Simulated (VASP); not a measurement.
Consider the following.

```
PtTe2
1.0
    2.01500    -3.49008     0.00000
    2.01500     3.49008     0.00000
    0.00000     0.00000     5.22000
Te Pt
2 1
Direct
  0.33333   0.66667   0.25400
  0.66667   0.33333   0.74600
  0.00000   0.00000   0.00000
```

Calculation: PBE GGA, VASP's PBE PAW potentials (set 64) (plane waves; VASP). Run with 400 eV cut-off, KSPACING 0.5 per Å, first-order Methfessel-Paxton smearing of 0.10 eV, potentials Te Pt.

Task: Give the stress tensor in GPa (positive for a compressed cell).

Result: 
```
6.29  0.00  0.00
0.00  6.29  0.00
0.00  0.00  4.34
```
The pressure is its mean diagonal, 5.64 GPa.

The compound is PtTe2 in the 1T layered structure. The cell was not relaxed at this level. The run is one of a series of settings (KGAMMA = .TRUE., KSPACING = 0.5, KPOINTS file removed against the base run), some of them coarse on purpose.
